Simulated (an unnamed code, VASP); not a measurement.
## Te2W (WTe2 monolayer) in two plane-wave programs

One calculation is typed for both programs; each brings its own data sets and cutoff. How far apart do they land?

Method: plane waves, with VASP 6.6.1 beside it; band structure at PBE and single point at PBE, in the unnamed code.

## (1) The structure

The cell holds 3 atoms: 1 W and 2 Te. Its edges and angles: a = 3.550 Å, b = 3.550 Å, c = 12.000 Å, α = 90.0°, β = 90.0°, γ = 120.0°. Vacuum lies along c.

## (2) VASP: band structure, PBE

The same path points are solved in both programs, so levels can be compared one by one.

Lines of VASP's logs that name or quote its potential files are left out.

The input, INCAR:

```
SYSTEM = Te2W
PREC = Accurate
ENCUT = 340
EDIFF = 1E-08
NELM = 100
ISMEAR = 0
SIGMA = 0.01
LREAL = .FALSE.
ALGO = Normal
GGA = PE
NBANDS = 19
LASPH = .TRUE.
LORBIT = 11
LWAVE = .TRUE.
LCHARG = .FALSE.
KPAR = 8
```

The input, POSCAR:

```
Te2W
1.0
    3.5500000000      0.0000000000      0.0000000000
   -1.7750000000      3.0743901834      0.0000000000
    0.0000000000      0.0000000000     12.0000000000
W Te
1 2
Direct
    0.3333333333      0.6666666667      0.5000000000
    0.6666666667      0.3333333333      0.6509544716
    0.6666666667      0.3333333333      0.3490455284
```

The input, KPOINTS:

```
Automatic mesh
0
Gamma
9 9 1
0 0 0
```

The input, KPOINTS_OPT:

```
Line mode
12
Line-mode
Reciprocal
  0.00000000   0.00000000   0.00000000 GAMMA
  0.50000000   0.00000000   0.00000000 M

  0.50000000   0.00000000   0.00000000 M
  0.33333333   0.33333333   0.00000000 K

  0.33333333   0.33333333   0.00000000 K
  0.00000000   0.00000000   0.00000000 GAMMA

  0.00000000   0.00000000   0.00000000 GAMMA
  0.00000000   0.00000000   0.50000000 A

  0.00000000   0.00000000   0.50000000 A
  0.50000000   0.00000000   0.50000000 L

  0.50000000   0.00000000   0.50000000 L
  0.33333333   0.33333333   0.50000000 H

  0.33333333   0.33333333   0.50000000 H
  0.00000000   0.00000000   0.50000000 A

  0.50000000   0.00000000   0.50000000 L
  0.50000000   0.00000000   0.00000000 M

  0.33333333   0.33333333   0.00000000 K
  0.33333333   0.33333333   0.50000000 H
```

PAW data sets: W_sv_GW and Te_GW (PBE family, release 64).

Started as:

```bash
mpirun -np 8 vasp_std
```

Numbers of over 12 decimals in the logs are rounded to 6 here.

Output:

```text
[banner, memory and clock lines left out]
running    8 mpi-ranks, on    1 nodes
 distrk:  each k-point on    1 cores,    8 groups
 distr:  one band on    1 cores,    1 groups

 POSCAR found type information on POSCAR W Te
 POSCAR found :  2 types and       3 ions
|                                                                             |
|           W    W    AA    RRRRR   N    N  II  N    N   GGGG   !!!           |
|           W    W   A  A   R    R  NN   N  II  NN   N  G    G  !!!           |
|           W    W  A    A  R    R  N N  N  II  N N  N  G       !!!           |
|           W WW W  AAAAAA  RRRRR   N  N N  II  N  N N  G  GGG   !            |
|           WW  WW  A    A  R   R   N   NN  II  N   NN  G    G                |
|           W    W  A    A  R    R  N    N  II  N    N   GGGG   !!!           |
|                                                                             |
|     For optimal performance we recommend to set                             |
|       NCORE = 2 up to number-of-cores-per-socket                            |
|     NCORE specifies how many cores store one orbital (NPAR=cpu/NCORE).      |
|     This setting can greatly improve the performance of VASP for DFT.       |
|     The default, NCORE=1 might be grossly inefficient on modern             |
|     multi-core architectures or massively parallel machines. Do your        |
|     Unfortunately you need to use the default for GW and RPA                |
|     calculations (for HF NCORE is supported but not extensively tested      |
|     yet).                                                                   |
|                                                                             |

 LDA part: xc-table for (Slater+PW92), standard interpolation
 POSCAR, INCAR and KPOINTS ok, starting setup
 FFT: planning ... GRIDC
 FFT: planning ... GRID_SOFT
 FFT: planning ... GRID
 WAVECAR not read
 entering main loop
       N       E                     dE             d eps       ncg     rms          rms(c)
DAV:   1     0.152343792834E+03    0.15234E+03   -0.11207E+04   624   0.824E+02
DAV:   2    -0.133562960739E+02   -0.16570E+03   -0.16280E+03   706   0.238E+02
DAV:   3    -0.231507917316E+02   -0.97945E+01   -0.97078E+01   687   0.559E+01
DAV:   4    -0.233330450045E+02   -0.18225E+00   -0.18163E+00   653   0.837E+00
DAV:   5    -0.233377829186E+02   -0.47379E-02   -0.47371E-02   659   0.138E+00    0.721E+01
DAV:   6    -0.219325297206E+02    0.14053E+01   -0.12528E+01   505   0.148E+01    0.677E+01
DAV:   7    -0.227245976347E+02   -0.79207E+00   -0.14799E+01   546   0.153E+01    0.184E+01
DAV:   8    -0.214921158576E+02    0.12325E+01   -0.53994E+00   559   0.963E+00    0.157E+00
DAV:   9    -0.215146232952E+02   -0.22507E-01   -0.25713E-01   617   0.249E+00    0.193E+00
DAV:  10    -0.215137121975E+02    0.91110E-03   -0.34906E-03   690   0.358E-01    0.122E+00
DAV:  11    -0.215106029910E+02    0.31092E-02   -0.10062E-02   596   0.573E-01    0.118E+00
DAV:  12    -0.215103552059E+02    0.24779E-03   -0.11281E-03   588   0.191E-01    0.593E-02
DAV:  13    -0.215103797060E+02   -0.24500E-04   -0.39224E-04   593   0.830E-02    0.770E-02
DAV:  14    -0.215105346181E+02   -0.15491E-03   -0.33338E-04   561   0.670E-02    0.184E-01
DAV:  15    -0.215105664406E+02   -0.31822E-04   -0.54661E-05   474   0.503E-02    0.779E-02
DAV:  16    -0.215105692606E+02   -0.28200E-05   -0.19058E-05   565   0.187E-02    0.444E-02
DAV:  17    -0.215105696666E+02   -0.40601E-06   -0.42795E-06   597   0.105E-02    0.499E-03
DAV:  18    -0.215105697291E+02   -0.62496E-07   -0.17129E-07   548   0.227E-03    0.541E-03
DAV:  19    -0.215105697916E+02   -0.62495E-07   -0.11686E-07   582   0.194E-03    0.337E-03
DAV:  20    -0.215105697958E+02   -0.42237E-08   -0.11371E-08   429   0.666E-04
   1 F= -.21510570E+02 E0= -.21510570E+02  d E =-.690485E-55
 Start KPOINTS_OPT (optional k-point list driver)
k-point batch [1-12\108]
       N       E                     dE             ncg
DAV:   1    -0.248951773434E+04   -0.67293E+04      632
DAV:   2    -0.449753986247E+04   -0.20080E+04      696
DAV:   3    -0.464103331420E+04   -0.14349E+03      682
DAV:   4    -0.464413621365E+04   -0.31029E+01      625
DAV:   5    -0.464421914482E+04   -0.82931E-01      652
DAV:   6    -0.464422140089E+04   -0.22561E-02      671
DAV:   7    -0.464422142822E+04   -0.27323E-04      660
DAV:   8    -0.464422142916E+04   -0.94820E-06      722
DAV:   9    -0.464422142918E+04   -0.18171E-07      604
DAV:  10    -0.464422142919E+04   -0.30459E-08      513
[...]
k-point batch [97-108\108]
       N       E                     dE             ncg
DAV:   1    -0.275598250005E+04   -0.12126E+05      648
DAV:   2    -0.460533811515E+04   -0.18494E+04      741
DAV:   3    -0.471099282823E+04   -0.10565E+03      631
DAV:   4    -0.471421322733E+04   -0.32204E+01      661
DAV:   5    -0.471430440602E+04   -0.91179E-01      570
DAV:   6    -0.471430871058E+04   -0.43046E-02      743
DAV:   7    -0.471430874776E+04   -0.37183E-04      604
DAV:   8    -0.471430874911E+04   -0.13524E-05      754
DAV:   9    -0.471430874913E+04   -0.20596E-07      521
DAV:  10    -0.471430874914E+04   -0.10350E-08      599
 writing wavefunctions
```

OUTCAR, selected parts (step 2):

```text
ion  position               nearest neighbor table
   1  0.333  0.667  0.500-   2 2.74   3 2.74   2 2.74   3 2.74   2 2.74   3 2.74
   2  0.667  0.333  0.651-   1 2.74   1 2.74   1 2.74   3 3.62
   3  0.667  0.333  0.349-   1 2.74   1 2.74   1 2.74   2 3.62

  LATTYP: Found a hexagonal cell.
 ALAT       =     3.5500000000
 C/A-ratio  =     3.3802816901

 Subroutine GETGRP returns: Found 12 space group operations
 (whereof 12 operations were pure point group operations)

The static configuration has the point symmetry D_3h.

 Found     12 irreducible k-points:

   k-points           NKPTS =     12   k-points in BZ     NKDIM =     12   number of bands    NBANDS=     19

   dimension x,y,z NGX =    24 NGY =   24 NGZ =   72
   dimension x,y,z NGXF=    48 NGYF=   48 NGZF=  144

   ENCUT  =  340.0 eV  24.99 Ry    5.00 a.u.   5.34  5.34 18.04*2*pi/ulx,y,z

   NELECT =      26.0000    total number of electrons

 k-points in reciprocal lattice and weights: Automatic mesh
   0.00000000  0.00000000  0.00000000       0.012
   0.11111111 -0.00000000  0.00000000       0.074
   0.22222222  0.00000000  0.00000000       0.074
   0.33333333 -0.00000000  0.00000000       0.074
   0.44444444  0.00000000  0.00000000       0.074
   0.11111111  0.11111111  0.00000000       0.074
   0.22222222  0.11111111  0.00000000       0.148
   0.33333333  0.11111111  0.00000000       0.148
   0.44444444  0.11111111  0.00000000       0.074
   0.22222222  0.22222222  0.00000000       0.074
   0.33333333  0.22222222  0.00000000       0.148
   0.33333333  0.33333333  0.00000000       0.025

 average (electrostatic) potential at core
       1 -94.0679       2 -91.5683       3 -91.5683

 E-fermi :   2.8025

 k-point     1 :       0.0000    0.0000    0.0000
  band No.  band energies     occupation
    ...
      9       0.8690      2.00000
     10       0.8690      2.00000
     11       1.7808      2.00000
     12       1.7808      2.00000
     13       2.1666      2.00000
     14       5.7570      0.00000
     15       5.7570      0.00000
     16       6.0306      0.00000
     17       6.0306      0.00000
     18       6.2898      0.00000
    ...

 k-point     2 :       0.1111   -0.0000    0.0000
  band No.  band energies     occupation
    ...
      9       0.4612      2.00000
     10       1.0137      2.00000
     11       1.5338      2.00000
     12       1.7774      2.00000
     13       2.1427      2.00000
     14       5.1489      0.00000
     15       5.2379      0.00000
     16       5.6953      0.00000
     17       5.9551      0.00000
     18       6.6491      0.00000
    ...

 k-point     3 :       0.2222    0.0000    0.0000
  band No.  band energies     occupation
    ...
      9      -0.2019      2.00000
     10       1.0158      2.00000
     11       1.3958      2.00000
     12       1.4158      2.00000
     13       1.8996      2.00000
     14       4.3471      0.00000
     15       5.0258      0.00000
     16       5.0606      0.00000
     17       6.3086      0.00000
     18       7.1208      0.00000
    ...

  Total       -0.4325213     -0.4325213     -0.3690512      0.0000000      0.0000000      0.0000000
  in kB       -5.2911432     -5.2911432     -4.5146976      0.0000000      0.0000000      0.0000000
  external PRESSURE =      -5.0323280 kB  Pullay stress =       0.0000000 kB

  energy-cutoff  :      340.00
  volume of cell :      130.97
      direct lattice vectors                 reciprocal lattice vectors
     3.550000000  0.000000000  0.000000000     0.281690141  0.162633879  0.000000000
    -1.775000000  3.074390183  0.000000000     0.000000000  0.325267757  0.000000000
     0.000000000  0.000000000 12.000000000     0.000000000  0.000000000  0.083333333

 POSITION                                       TOTAL-FORCE (eV/Angst)
 -----------------------------------------------------------------------------------
     -0.00000      2.04959      6.00000         0.000000     -0.000000      0.000000
      1.77500      1.02480      7.81145        -0.000000      0.000000      0.066153
      1.77500      1.02480      4.18855        -0.000000      0.000000     -0.066153
 -----------------------------------------------------------------------------------
    total drift:                                0.000001     -0.000000     -0.000000

  FREE ENERGIE OF THE ION-ELECTRON SYSTEM (eV)
  ---------------------------------------------------
  free  energy   TOTEN  =       -21.5105697958 eV

  energy  without entropy=      -21.5105697958  energy(sigma->0) =      -21.51056980

 total charge
# of ion       s       p       d       f       tot
--------------------------------------------------
    1        2.990   5.996   3.084   0.027  12.096
    2        1.601   2.552   0.124   0.000   4.277
    3        1.601   2.552   0.124   0.000   4.277
--------------------------------------------------
tot          6.192  11.101   3.332   0.027  20.651

[... 3 further parts left out ...]
```

This run has no spin polarisation, so a moment on W, if there is one, isn't seen.

## (3) the unnamed code: band structure, PBE

The unnamed code runs on its default PAW (the set named soft_2) files.

The same cell, functional, mesh and smearing now go to the unnamed code, which takes its cutoff from its data sets.

The input, input.yaml:

```yaml
crystal:
  lattice:
    - [3.55, 0.0, 0.0]
    - [-1.775, 3.0743901834, 0.0]
    - [0.0, 0.0, 12.0]
  atoms:
    - { symbol: W, position: [0.3333333333, 0.6666666667, 0.5] }
    - { symbol: Te, position: [0.6666666667, 0.3333333333, 0.6509544716] }
    - { symbol: Te, position: [0.6666666667, 0.3333333333, 0.3490455284] }
hamiltonian:
  xc: pbe
  pseudopotentials: { kind: paw }
kpoints:
  mp_grid: { grid: [9, 9, 1] }
  band_path:
    path:
      - [0.0, 0.0, 0.0]
      - [0.13636, 0.0, 0.0]
      - [0.31818, 0.0, 0.0]
      - [0.5, 0.0, 0.0]
      - [0.4697, 0.06061, 0.0]
      - [0.40909, 0.18182, 0.0]
      - [0.34848, 0.30303, 0.0]
      - [0.30303, 0.30303, 0.0]
      - [0.18182, 0.18182, 0.0]
      - [0.06061, 0.06061, 0.0]
      - [0.0, 0.0, 0.0]
      - [0.0, 0.0, 0.18182]
      - [0.0, 0.0, 0.36364]
      - [0.0, 0.0, 0.5]
      - [0.13636, 0.0, 0.5]
      - [0.31818, 0.0, 0.5]
      - [0.5, 0.0, 0.5]
      - [0.4697, 0.06061, 0.5]
      - [0.40909, 0.18182, 0.5]
      - [0.34848, 0.30303, 0.5]
      - [0.33333, 0.33333, 0.5]
      - [0.30303, 0.30303, 0.5]
      - [0.18182, 0.18182, 0.5]
      - [0.06061, 0.06061, 0.5]
      - [0.5, 0.0, 0.5]
      - [0.5, 0.0, 0.31818]
      - [0.5, 0.0, 0.13636]
      - [0.5, 0.0, 0.0]
      - [0.33333, 0.33333, 0.13636]
      - [0.33333, 0.33333, 0.31818]
      - [0.33333, 0.33333, 0.5]
    npoints: 1
scf:
  occupations: { method: gaussian, width: 0.01 }
  n_extra_bands: 7
output:
  forces: true
  eigenvalues: true
  write_density: true
  write_potential: true
  elf: true
  volumetric_format: npy
```

Started as:

```bash
dft run input.yaml --threads 2 --pin off --max-ram 4608MiB --backend cpu --events-out ev --progress --plain --runs-dir out
```

Output:

```text
scf.n_extra_bands = 7 over 23 filled bands (N_el = 46.0): the run solves 30 bands
Engine: dft, aarch64-unknown-linux-gnu
Pseudopotentials: kind: paw
Pseudopotential: W, paw, valence charge 14, recommended cutoff 420 eV (normal), W.paw
Pseudopotential: Te, paw, valence charge 16, recommended cutoff 420 eV (normal), Te.paw
Functional definition: PBE
  parameter kappa = 0.804
  parameter beta = 0.066725
  exchange = pbe_x(kappa = kappa, mu = beta*pi^2/3)
  correlation = pbe_c(beta = beta)
Crystal: 3 atoms, lattice volume = 130.969 Å³
Basis set: ecut = 420 eV, 2543 PW (Γ), exchange–correlation on 48×48×162 points (8 copies of the dense FFT grid, shifted against one another)
Bands: 30, of which v1, the nominal top of the filled ones, is band 23 counted from 1 (22 counted from 0)
Symmetry: 12 space group operations
Space group: P-6m2 (ITA 187), of the structure as read, at distance tolerance 5.1e-5 Å
k-points: 12 of 81 (time reversal used)
Non-local potential: W, projectors of the file, l = 0: 3, l = 1: 2, l = 2: 2, l = 3: 1
Non-local potential: Te, projectors of the file, l = 0: 2, l = 1: 2, l = 2: 2, l = 3: 2
PAW form: soft (Blöchl's): semilocal exchange-correlation on the pseudo side does not see the compensation charge
PAW one-centre angular grid: W, 590 points (default); XC on 64 Gauss nodes
PAW one-centre angular grid: Te, 590 points (default); XC on 64 Gauss nodes
Initial density: superposition of atomic densities (neutral atoms: chi_scale 0, normalization atom), corrected by the library's trained network
Initial wavefunctions: pseudopotential atomic-orbital guess
Functional: x = pbe(κ = 0.804, μ = 0.219515), c = pbe(β = 0.066725)
SCF iter   1: F=—  HF=-24344.923323 eV  |F-HF|=—  |Δ(HF+E_count)|=         —  Δρ=3.41e-3  dr2=7.12e-3  ethr=1.77e-3  ⟨swp⟩=8.7  Hψ=1860  notcnv=0
preconditioner: auto → Resta (q_TF=auto, 2.292 Å⁻¹)  ε∞=3.7  [insulator: Δε(μ)=1.091 eV  Ē_g=8.453 eV  σ=0.010 eV  W_gap=1.00  n_scr=26 (ndim 8)  ℏωp=13.8 eV  f_vac=0.412  D(μ)=0.00/eV (n_scr^D=0)  ε∞_Penn≈3.7  vacuum switching on, ρ_ref=5.2e-3 e/Å³]
SCF iter   2: F=—  HF=-24344.928802 eV  |F-HF|=—  |Δ(HF+E_count)|=   5.48e-3  Δρ=1.88e-3  dr2=2.66e-3  ethr=1.55e-5  ⟨swp⟩=2.9  Hψ=799  notcnv=0  defer=26
SCF iter   3: F=—  HF=-24344.931676 eV  |F-HF|=—  |Δ(HF+E_count)|=   2.87e-3  Δρ=8.01e-4  dr2=3.38e-3  ethr=5.78e-6  ⟨swp⟩=3.7  Hψ=540  notcnv=0  defer=26
SCF iter   4: F=—  HF=-24344.931306 eV  |F-HF|=—  |Δ(HF+E_count)|=   3.70e-4  Δρ=1.60e-4  dr2=5.18e-5  ethr=5.78e-6  ⟨swp⟩=2.1  Hψ=434  notcnv=0  defer=26
SCF iter   5: F=—  HF=-24344.931343 eV  |F-HF|=—  |Δ(HF+E_count)|=   3.68e-5  Δρ=7.66e-5  dr2=1.28e-5  ethr=1.13e-7  ⟨swp⟩=2.5  Hψ=559  notcnv=0  defer=26
SCF iter   6: F=—  HF=-24344.931347 eV  |F-HF|=—  |Δ(HF+E_count)|=   4.53e-6  Δρ=2.17e-5  dr2=1.64e-6  ethr=2.78e-8  ⟨swp⟩=2.0  Hψ=452  notcnv=0  defer=26
SCF iter   7: F=—  HF=-24344.931348 eV  |F-HF|=—  |Δ(HF+E_count)|=   2.67e-7  Δρ=6.03e-6  dr2=1.37e-7  ethr=3.56e-9  ⟨swp⟩=2.0  Hψ=415  notcnv=0  defer=26
SCF iter   8: F=-24344.931348 eV  HF=-24344.931348 eV  |F-HF|=4.31e-9  |Δ(HF+E_count)|=  8.26e-10  Δρ=1.21e-6  dr2=5.39e-9  ethr=2.17e-10  ⟨swp⟩=16.7  Hψ=2521  notcnv=0
SCF 1 converged in 8 iterations: F = -24344.931348 eV  dr2 = 5.39e-9
  greatest PAW one-centre occupation: 0.999 electrons in one spin orbital (limit 2), on the W atom at site 0 (counted from 0), in its partial waves of l = 0
NSCF: frozen V_eff on 31 k-points
WARN: The output density's exchange-correlation potential varies sharply where the density is thin. Do not read a vacuum level from v_tot or v_xc, or from such a field of the output density. On a cell that repeats whose density bears no net charge and no dipole along the vacuum's axis use v_es (v_loc + v_h of the components); under efield.dipole_correction with no amplitude use v_es + v_field, which holds any externa [...]
SCF converged after 8 iterations
Free energy (F): -24344.931348 eV
Harris-Foulkes:  -24344.931348 eV  (|F-HF|=4.31e-9)
Internal energy: -24344.931348 eV  (E = F + TS)
E sigma→0 (E₀):  -24344.931348 eV
Fermi energy:    5.897832 eV
--- Per-component energies (eV) ---
  E_band       = -943.870129
  E_kinetic    = 812.122588
  E_local      = -13045.585789  (includes V_loc(G=0)·N_el)
  E_nonlocal   = -618.320530
  E_hartree    = 6620.855774
  E_xc         = -515.306795
  E_vxc        = -446.877823  (∫ρ·V_xc dr)
  E_paw        = -17888.469256  (= ΣΔE_a)
  E_vpaw       = -886.913160  (= ΣTr[D̂ρ^β])
  E_aug_tail   = -0.000409  (compensation charges beyond the density's cutoff)
  E_ewald      = 289.773070
  E_smearing   = -0.000000  (= −TS)
  E_closure    = 0.000000  (closes the sum)
  Σ components = -24344.931348   (vs F -24344.931348, Δ=0.00e0)
--- Forces (eV/Å), atoms counted from 1 ---
  atom   1  W      0.00000000     0.00000000     0.00000000
  atom   2  Te     0.00000000     0.00000000     0.08068587
  atom   3  Te     0.00000000     0.00000000    -0.08068587
  max |Σ_I F_I| component: 1.39e-17 eV/Å
--- Band table (eV; the first three rows and the last of 12) ---
  k-point 0: bands = [... 19 lower, 3.5385, 4.4506, 4.4506, 4.8321, 8.4213, 8.4213, 8.6919, 8.6919, ... 3 higher]
  k-point 1: bands = [... 19 lower, 3.6830, 4.2033, 4.4427, 4.8080, 7.8122, 7.9039, 8.3576, 8.6192, ... 3 higher]
  k-point 2: bands = [... 19 lower, 3.6848, 4.0645, 4.0744, 4.5653, 7.0125, 7.6947, 7.7248, 8.9724, ... 3 higher]
  k-point 11: bands = [... 19 lower, 2.1585, 2.1662, 3.4664, 5.3596, 6.4361, 7.4404, 8.1988, 9.5875, ... 3 higher]
```

Run time: 11 s. Hardware: 2 threads of Arm Neoverse N1, shared host; peak memory 0.38 GiB; 20 s of CPU time.

Reading the cycles: dr2 is the Hartree energy of the density residual (eV), the measure of convergence; HF is the Harris–Foulkes estimate of the energy, which meets the free energy F at convergence.

[end of part 1 of 2]

[Lines on the potential files, build, host, timing and source positions are cut from VASP's logs without a mark.]

[Logs are printed without paths, hosts, clocks, repeated set-up lines and the standing remarks that a program may print on its own settings, such as how far it seeks lower states.]

[Hosts, paths, dates, database ids (printed as entryN), source tags and the programs' standing remarks are cut or masked in the printed files.]
